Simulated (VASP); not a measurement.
# CaPb (P4/mmm) in VASP: notebook

Runs on CaPb. Level: PBEsol. Tasks: single point, relaxation of volume and atoms at fixed shape.

All numbers are computed with VASP 6.6.1; they aren't measurements. Logs are shortened: lines on timing, memory, paths and dates and some standing lists are left out, and cuts for length are marked.

## Step 1: The cell of the first run

It takes space group P4/mmm (No. 123, tetragonal). Conventional cell: a = 3.416 Å, b = 3.416 Å, c = 4.831 Å, α = 90.00°, β = 90.00°, γ = 90.00°. Within 4.5 Å of Ca (site symmetry 4/mmm) lie 4 Ca at 3.42 Å and 8 Pb at 3.42 Å. Pb (site symmetry 4/mmm) has 8 Ca at 3.42 Å and 4 Pb at 3.42 Å within 4.5 Å.

## Step 2: Single point, PBEsol

File INCAR:

```
SYSTEM = CaPb
PREC = Accurate
ENCUT = 520
EDIFF = 1E-6
ISMEAR = 1
SIGMA = 0.05
LREAL = .False.
LASPH = .True.
NELM = 80
ALGO = Normal
ISIF = 2
LWAVE = .False.
LCHARG = .False.
GGA = PS
NBANDS = 32
```

File KPOINTS:

```
regular mesh
0
Gamma
  4 4 4
  0 0 0
```

File POSCAR:

```
CaPb
1.0
    4.8307421380      0.0000000000      0.0000000000
    0.0000000000      4.8307421380      0.0000000000
    0.0000000000      0.0000000000      4.8307421380
Ca Pb
2 2
Direct
    0.0000000000      0.0000000000      0.0000000000
    0.0000000000      0.5000000000      0.5000000000
    0.5000000000      0.0000000000      0.5000000000
    0.5000000000      0.5000000000      0.0000000000
```

Potentials or basis: VASP PAW PBE potentials, release 64 (Ca_sv, Pb_d).

Started as:

```sh
> cat potpaw_PBE.64/Ca_sv/POTCAR potpaw_PBE.64/Pb_d/POTCAR > POTCAR
> mpirun -np 1 vasp_std > vasp.out
```

OUTCAR:

```text
SYSTEM = CaPb
   PREC = Accurate
   ENCUT = 520
   EDIFF = 1E-6
   ISMEAR = 1
   LREAL = .False.
   LASPH = .True.
   NELM = 80
   ISIF = 2
   GGA = PS

 ion  position               nearest neighbor table
   1  0.000  0.000  0.000-   3 3.42   4 3.42   3 3.42   4 3.42   3 3.42   4 3.42   3 3.42   4 3.42

   2  0.000  0.500  0.500-   3 3.42   4 3.42   4 3.42   3 3.42   3 3.42   4 3.42   4 3.42   3 3.42

   3  0.500  0.000  0.500-   1 3.42   2 3.42   4 3.42   1 3.42   4 3.42   2 3.42   4 3.42   4 3.42
                             1 3.42   2 3.42   1 3.42   2 3.42
   4  0.500  0.500  0.000-   1 3.42   2 3.42   3 3.42   2 3.42   3 3.42   1 3.42   3 3.42   3 3.42
                             1 3.42   2 3.42   2 3.42   1 3.42

  LATTYP: Found a simple cubic cell.
 ALAT       =     4.8307421380

  Lattice vectors:

 A1 = (   4.8307421380,   0.0000000000,   0.0000000000)
 A2 = (   0.0000000000,   4.8307421380,   0.0000000000)
 A3 = (   0.0000000000,   0.0000000000,   4.8307421380)

Analysis of symmetry for initial positions (statically):
=====================================================================
 Subroutine PRICEL returns following result:

  LATTYP: Found a simple tetragonal cell.
 ALAT       =     3.4158505239
 C/A-ratio  =     1.4142135624

  Lattice vectors:

 A1 = (   0.0000000000,   2.4153710690,  -2.4153710690)
 A2 = (   0.0000000000,   2.4153710690,   2.4153710690)
 A3 = (   4.8307421380,   0.0000000000,   0.0000000000)

   2 primitive cells build up your supercell.

 Routine SETGRP: Setting up the symmetry group for a
 simple cubic supercell.

 Subroutine GETGRP returns: Found 16 space group operations
 (whereof 16 operations were pure point group operations)
 out of a pool of 48 trial point group operations.

The static configuration has the point symmetry D_4h.

Analysis of symmetry for dynamics (positions and initial velocities):
=====================================================================
 Subroutine PRICEL returns following result:

  LATTYP: Found a simple tetragonal cell.
 ALAT       =     3.4158505239
 C/A-ratio  =     1.4142135624

  Lattice vectors:

 A1 = (   0.0000000000,   2.4153710690,  -2.4153710690)
 A2 = (   0.0000000000,   2.4153710690,   2.4153710690)
 A3 = (   4.8307421380,   0.0000000000,   0.0000000000)

   2 primitive cells build up your supercell.

 Routine SETGRP: Setting up the symmetry group for a
 simple cubic supercell.

 Subroutine GETGRP returns: Found 16 space group operations
 (whereof 16 operations were pure point group operations)
 out of a pool of 48 trial point group operations.

The dynamic configuration has the point symmetry D_4h.

 Subroutine INISYM returns: Found 16 space group operations
 (whereof 16 operations are pure point group operations),
 and found     2 'primitive' translations

----------------------------------------------------------------------------------------

                                     Primitive cell

  volume of cell :      56.3653

  direct lattice vectors                    reciprocal lattice vectors
     0.000000000  2.415371069 -2.415371069     0.000000000  0.207007530 -0.207007530
     0.000000000  2.415371069  2.415371069     0.000000000  0.207007530  0.207007530
     4.830742138  0.000000000  0.000000000     0.207007530  0.000000000  0.000000000

  length of vectors
     3.415850524  3.415850524  4.830742138     0.292752857  0.292752857  0.207007530

  position of ions in fractional coordinates (direct lattice)
     0.000000000  0.000000000  0.000000000
     0.500000000  0.500000000  0.500000000

  ion indices of the primitive-cell ions
   primitive index   ion index
                 1           1
                 2           3

----------------------------------------------------------------------------------------

 KPOINTS: regular mesh

Automatic generation of k-mesh.
 Grid dimensions read from file:
 generate k-points for:    4    4    4

 Generating k-lattice:

  Cartesian coordinates                     Fractional coordinates (reciprocal lattice)
     0.051751883  0.000000000  0.000000000     0.250000000  0.000000000  0.000000000
     0.000000000  0.051751883  0.000000000     0.000000000  0.250000000  0.000000000
     0.000000000  0.000000000  0.051751883     0.000000000  0.000000000  0.250000000

  Length of vectors
     0.051751883  0.051751883  0.051751883

  Shift w.r.t. Gamma in fractional coordinates (k-lattice)
     0.000000000  0.000000000  0.000000000

 Subroutine IBZKPT returns following result:
 ===========================================

 Found     18 irreducible k-points:

 Following reciprocal coordinates:
            Coordinates               Weight
  0.000000  0.000000  0.000000      1.000000
  0.250000  0.000000  0.000000      2.000000
  0.000000  0.250000  0.000000      4.000000
  0.500000  0.000000  0.000000      1.000000
  0.000000  0.500000  0.000000      2.000000
  0.250000  0.250000  0.000000      8.000000
[... 10 lines left out ...]
  0.250000  0.500000  0.500000      2.000000
  0.500000  0.500000  0.500000      1.000000
   k-points           NKPTS =     18   k-points in BZ     NKDIM =     18   number of bands    NBANDS=     32
   number of dos      NEDOS =    301   number of ions     NIONS =      4
   total plane-waves  NPLWV =  46656
   dimension x,y,z NGX =    36 NGY =   36 NGZ =   36
   dimension x,y,z NGXF=    72 NGYF=   72 NGZF=   72
   ions per type =               2   2
   NGX,Y,Z   is equivalent  to a cutoff of  12.39, 12.39, 12.39 a.u.
   NGXF,Y,Z  is equivalent  to a cutoff of  24.78, 24.78, 24.78 a.u.
 SYSTEM =  CaPb
   PREC   = accura    normal or accurate (medium, high low for compatibility)
   ISTART =      0    job   : 0-new  1-cont  2-samecut
   ICHARG =      2    charge: 1-file 2-atom 10-const
   ISPIN  =      1    spin polarized calculation?
   LNONCOLLINEAR =      F non collinear calculations
   LSORBIT =      F    spin-orbit coupling
   LASPH  =      T    aspherical Exc in radial PAW
   ENCUT  =  520.0 eV  38.22 Ry    6.18 a.u.   8.98  8.98  8.98*2*pi/ulx,y,z
   NELM   =     80;   NELMIN=  2; NELMDL= -5     # of ELM steps
   EDIFF  = 0.1E-05   stopping-criterion for ELM
   LREAL  =      F    real-space projection
   EDIFFG = 0.1E-04   stopping-criterion for IOM
   NSW    =      0    number of steps for IOM
   IBRION =     -1    ionic relax: 0-MD 1-quasi-New 2-CG
   NFREE  =      0    steps in history (QN), initial steepest desc. (CG)
   ISIF   =      2    stress and relaxation
   ISYM   =      2    0-nonsym 1-usesym 2-fastsym
   POTIM  = 0.5000    time-step for ionic-motion
   TEBEG  =    0.0;   TEEND  =   0.0 temperature during run
   PSTRESS=    0.0 pullay stress
   NELECT =      48.0000    total number of electrons
   NUPDOWN=      -1.0000    fix difference up-down
   EMIN   =  10.00;   EMAX   =-10.00  energy-range for DOS
   EFERMI =   0.00;   METHOD = LEGACY
   ISMEAR =     1;   SIGMA  =   0.05  broadening in eV -4-tet -1-fermi 0-gaus
   EFERMI_NEDOS =   21; number of points for ismear=-14 and -15
   IALGO  =     38    algorithm
   IMIX   =      4    mixing-type and parameters
     AMIX     =   0.40;   BMIX     =  1.00
     AMIX_MAG =   1.60;   BMIX_MAG =  1.00
  volume/ion in A,a.u.               =      28.18       190.19
  Fermi-wavevector in a.u.,A,eV,Ry     =   1.231614  2.327414 20.638321  1.516874
  Thomas-Fermi vector in A             =   2.366417
   LORBIT       =      0    0 simple, 1 ext, 2 COOP (PROOUT), +10 PAW based schemes
   GGA     = PS    functional components
   LHFCALC =     F    Hartree Fock is set to
   AEXX    =    0.0000 exact exchange contribution
   IVDW    =     0    specifies the selected vdW correction
   LEPSILON=     F    determine dielectric tensor
   LRPA    =     F    only Hartree local field effects (RPA)
 non-spin polarized calculation
 Methfessel and Paxton  Order N= 1 SIGMA  =   0.05
  energy-cutoff  :      520.00
  volume of cell :      112.73
 maximum number of plane-waves:      3060
 NGX is ok and might be reduce to    36
   NGX = 17   NGY = 17   NGZ = 17

 number of electron      48.0000017 magnetization

 Free energy of the ion-electron system (eV)
  ---------------------------------------------------
  ext. energy  EPLUGINS =         0.00000000
  ---------------------------------------------------
  free energy    TOTEN  =       -14.39740636 eV

  energy without entropy =      -14.39741761  energy(sigma->0) =      -14.39741011

 E-fermi :   5.6073     XC(G=0):  -9.9188

 val. band max:        5.5912698443   @ k =   0.0000   0.5000   0.0000
 cond. band min:       5.6228612143   @ k =   0.0000   0.2500   0.0000
 fundamental gap:      0.0315913700
 Fermi energy:         5.6073377129

 k-point     1 :       0.0000    0.0000    0.0000
  band No.  band energies     occupation
      1     -35.5814      2.00000
      2     -35.5272      2.00000
      3     -16.8316      2.00000
      4     -16.8316      2.00000
      5     -16.6552      2.00000
      6     -16.5831      2.00000
[... 24 lines left out ...]
     31       9.6815      0.00000
     32       9.6929      0.00000

 k-point     2 :       0.2500    0.0000    0.0000
  band No.  band energies     occupation
      1     -35.5812      2.00000
      2     -35.5271      2.00000
      3     -16.8331      2.00000
      4     -16.8331      2.00000
      5     -16.6654      2.00000
      6     -16.5896      2.00000
[... 24 lines left out ...]
     31       8.6156      0.00000
     32      10.4773      0.00000

 k-point     3 :       0.0000    0.2500    0.0000
  band No.  band energies     occupation
      1     -35.5733      2.00000
      2     -35.5351      2.00000
      3     -16.8014      2.00000
      4     -16.7952      2.00000
      5     -16.6458      2.00000
      6     -16.6227      2.00000
[... 24 lines left out ...]
     31       9.2684      0.00000
     32       9.2737      0.00000

 k-point     4 :       0.5000    0.0000    0.0000
  band No.  band energies     occupation
      1     -35.5810      2.00000
      2     -35.5270      2.00000
      3     -16.8345      2.00000
      4     -16.8345      2.00000
      5     -16.6755      2.00000
      6     -16.5959      2.00000
[... 24 lines left out ...]
     31       9.4201      0.00000
     32       9.4201      0.00000

 k-point     5 :       0.0000    0.5000    0.0000
  band No.  band energies     occupation
      1     -35.5541      2.00000
      2     -35.5541      2.00000
      3     -16.7190      2.00000
      4     -16.7190      2.00000
      5     -16.7064      2.00000
      6     -16.7064      2.00000
[... 374 lines left out ...]
     31       9.0225      0.00000
     32       9.0225      0.00000

 k-point    16 :       0.5000    0.5000    0.2500
  band No.  band energies     occupation
      1     -35.5537      2.00000
      2     -35.5537      2.00000
      3     -16.8258      2.00000
      4     -16.8258      2.00000
      5     -16.6298      2.00000
      6     -16.6298      2.00000
[... 24 lines left out ...]
     31       9.1546      0.00000
     32       9.1593      0.00000

 k-point    17 :       0.2500    0.5000    0.5000
  band No.  band energies     occupation
      1     -35.5537      2.00000
      2     -35.5537      2.00000
      3     -16.8765      2.00000
      4     -16.8765      2.00000
      5     -16.6256      2.00000
      6     -16.6256      2.00000
[... 24 lines left out ...]
     31       9.3340      0.00000
     32       9.3341      0.00000

 k-point    18 :       0.5000    0.5000    0.5000
  band No.  band energies     occupation
      1     -35.5536      2.00000
      2     -35.5536      2.00000
      3     -16.8732      2.00000
      4     -16.8732      2.00000
      5     -16.6278      2.00000
      6     -16.6278      2.00000
[... 24 lines left out ...]
     31       9.1422      0.00000
     32       9.1422      0.00000

------------------------ aborting loop because EDIFF is reached ----------------------------------------

  FORCE on cell =-STRESS in cart. coord.  units (eV):
  Direction    XX          YY          ZZ          XY          YZ          ZX
  --------------------------------------------------------------------------------------
  -------------------------------------------------------------------------------------
  Total       -2.4454010      1.2617180      1.2617180      0.0000000      0.0000000      0.0000000
  in kB      -34.7551445     17.9321069     17.9321069      0.0000000      0.0000000      0.0000000
  external PRESSURE =       0.3696898 kB  Pullay stress =       0.0000000 kB

 VOLUME and BASIS-vectors are now :
 -----------------------------------------------------------------------------
  energy-cutoff  :      520.00
  volume of cell :      112.73
      direct lattice vectors                 reciprocal lattice vectors
     4.830742138  0.000000000  0.000000000     0.207007530  0.000000000  0.000000000
     0.000000000  4.830742138  0.000000000     0.000000000  0.207007530  0.000000000
     0.000000000  0.000000000  4.830742138     0.000000000  0.000000000  0.207007530

 POSITION                                       TOTAL-FORCE (eV/Angst)
 -----------------------------------------------------------------------------------
      0.00000      0.00000      0.00000         0.000000      0.000000     -0.000000
      0.00000      2.41537      2.41537         0.000000      0.000000     -0.000000
      2.41537      0.00000      2.41537         0.000000      0.000000      0.000000
      2.41537      2.41537      0.00000         0.000000     -0.000000     -0.000000
 -----------------------------------------------------------------------------------
    total drift:                                0.000000      0.000000      0.000000

  FREE ENERGIE OF THE ION-ELECTRON SYSTEM (eV)
  ---------------------------------------------------
  free  energy   TOTEN  =       -14.3974063591 eV

  energy  without entropy=      -14.3974176147  energy(sigma->0) =      -14.39741011
```

It took 41 s on 1 thread of Intel Xeon Platinum 8375C at 2.90GHz (Ice Lake), shared host; peak memory 0.22 GiB.

What came out:

- Free energy: -14.3974 eV
- Pressure: 0.0 GPa
- Band gap on the k mesh: zero (band 24 reaches 5.62 eV, above the bottom of band 25 at 5.59 eV)

Caveat: the PAW data sets were made with another functional, which shifts forces and pressure a little; spin-orbit coupling is left out, which moves the levels of the heavy elements.

(Part 1 of 2 ends here.)
